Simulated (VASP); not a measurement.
Data:

```yaml
crystal:
  lattice:
    - [6.40060, 0.00000, 0.00000]
    - [0.00000, 6.40060, 0.00000]
    - [0.00000, 0.00000, 4.18006]
  atoms:
    - { symbol: Ca, position: [0.50000, 0.50000, 0.50000] }
    - { symbol: Ca, position: [0.00000, 0.00000, 0.00000] }
    - { symbol: Cl, position: [0.69691, 0.69691, 0.00000] }
    - { symbol: Cl, position: [0.30309, 0.30309, 0.00000] }
    - { symbol: Cl, position: [0.80309, 0.19691, 0.50000] }
    - { symbol: Cl, position: [0.19691, 0.80309, 0.50000] }
```

Method: r2SCAN meta-GGA, VASP's PBE PAW potentials (set 64) (plane waves; VASP). Numerical set-up: 400 eV cut-off, 5×5×7 Γ-centred mesh, Gaussian smearing of 0.010 eV, potentials Ca_sv Cl.

**Question.** Give the direction-averaged independent-particle dielectric function (no local fields, no excitons; a broadening of 0.1 eV leaves a tail below the gap, and fine structure carries the noise of the k-mesh).

**Answer.** 
```json
[
 {"ħω (eV)": "0.00", "ε₁": "2.83", "ε₂": "0.00"},
 {"ħω (eV)": "0.60", "ε₁": "2.84", "ε₂": "0.00"},
 {"ħω (eV)": "1.20", "ε₁": "2.86", "ε₂": "0.01"},
 {"ħω (eV)": "1.80", "ε₁": "2.89", "ε₂": "0.01"},
 {"ħω (eV)": "2.40", "ε₁": "2.95", "ε₂": "0.01"},
 {"ħω (eV)": "3.00", "ε₁": "3.02", "ε₂": "0.01"},
 {"ħω (eV)": "3.60", "ε₁": "3.13", "ε₂": "0.02"},
 {"ħω (eV)": "4.20", "ε₁": "3.27", "ε₂": "0.03"},
 {"ħω (eV)": "4.80", "ε₁": "3.47", "ε₂": "0.04"},
 {"ħω (eV)": "5.40", "ε₁": "3.78", "ε₂": "0.06"},
 {"ħω (eV)": "6.00", "ε₁": "4.31", "ε₂": "0.13"},
 {"ħω (eV)": "6.60", "ε₁": "5.56", "ε₂": "0.57"},
 {"ħω (eV)": "7.20", "ε₁": "5.46", "ε₂": "3.69"},
 {"ħω (eV)": "7.80", "ε₁": "3.64", "ε₂": "4.00"},
 {"ħω (eV)": "8.40", "ε₁": "2.40", "ε₂": "3.69"},
 {"ħω (eV)": "9.00", "ε₁": "2.36", "ε₂": "3.37"},
 {"ħω (eV)": "9.60", "ε₁": "0.91", "ε₂": "3.67"},
 {"ħω (eV)": "10.20", "ε₁": "0.52", "ε₂": "2.40"},
 {"ħω (eV)": "10.80", "ε₁": "0.67", "ε₂": "1.84"},
 {"ħω (eV)": "11.40", "ε₁": "1.36", "ε₂": "1.97"},
 {"ħω (eV)": "12.00", "ε₁": "1.58", "ε₂": "2.12"},
 {"ħω (eV)": "12.60", "ε₁": "1.06", "ε₂": "2.41"},
 {"ħω (eV)": "13.20", "ε₁": "0.68", "ε₂": "2.51"},
 {"ħω (eV)": "13.90", "ε₁": "0.44", "ε₂": "2.01"}
]
```
ε₂ peaks at 8.1 eV (height 4.1), 9.3 eV (height 4.3), 12.9 eV (height 2.6); ε₁(0) averages 2.83, so the electronic refractive index below the gap tends to √2.83 = 1.68.

The structure comes from a computed database's CaCl2 entry (P4_2/mnm); how it stands against other phases isn't given here. It was relaxed first.
